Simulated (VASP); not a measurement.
Data:

```xyz
16
Lattice="5.4320 0.0000 0.0000 2.7160 4.7043 0.0000 0.0000 0.0000 20.4066" Properties=species:S:1:pos:R:3 pbc="T T T"
Ru     0.0000     1.5681     6.9954
Ru     2.7160     1.5681     6.9954
Ru     1.3580     3.9202     6.9954
Ru     4.0740     3.9202     6.9954
Ru     0.0000     0.0000     9.1340
Ru     2.7160     0.0000     9.1340
Ru     1.3580     2.3521     9.1340
Ru     4.0740     2.3521     9.1340
Ru     0.0000     1.5681    11.2726
Ru     2.7160     1.5681    11.2726
Ru     1.3580     3.9202    11.2726
Ru     4.0740     3.9202    11.2726
Ru     0.0000     0.0000    13.4112
Ru     2.7160     0.0000    13.4112
Ru     1.3580     2.3521    13.4112
Ru     4.0740     2.3521    13.4112
```

Calculation: PBE GGA, VASP's PBE PAW potentials (set 64) (plane waves; VASP 6.6.1). Settings: PREC = Normal, EDIFF = 1E-5, 400 eV cut-off, 6×6×1 Γ-centred mesh, first-order Methfessel-Paxton smearing of 0.10 eV, potentials Ru.

Question: The ions are relaxed. What does this cell relax into?

Answer: 
```xyz
16
Lattice="5.4320 0.0000 0.0000 2.7160 4.7043 0.0000 0.0000 0.0000 20.4066" Properties=species:S:1:pos:R:3 pbc="T T T"
Ru     5.4320     1.5681     7.0628
Ru     2.7160     1.5681     7.0628
Ru     6.7900     3.9202     7.0628
Ru     4.0740     3.9202     7.0628
Ru     2.7160     4.7043     9.1298
Ru     2.7160     0.0000     9.1298
Ru     6.7900     2.3521     9.1298
Ru     4.0740     2.3521     9.1298
Ru     5.4320     1.5681    11.2768
Ru     2.7160     1.5681    11.2768
Ru     6.7900     3.9202    11.2768
Ru     4.0740     3.9202    11.2768
Ru     2.7160     4.7043    13.3439
Ru     2.7160     0.0000    13.3439
Ru     6.7900     2.3521    13.3439
Ru     4.0740     2.3521    13.3439
```

Question: How much energy does the relaxation gain?

Answer: The energy (σ→0) changes by -12.0 meV/atom, in 6 ionic steps.

```
step  E(σ→0) (eV)  max force (eV/Å)  pressure (GPa)  volume (Å³)
----  -----------  ----------------  --------------  -----------
1       -139.4529             0.658           -4.60       521.46
2       -139.5986             0.216           -3.53       521.46
3       -139.6000             0.220           -3.41       521.46
4       -139.6258             0.156           -3.05       521.46
5       -139.6438             0.051           -2.51       521.46
6       -139.6445             0.025           -2.39       521.46
```

The cell is a thin slab with vacuum, built from Ru (hcp): (001) face.
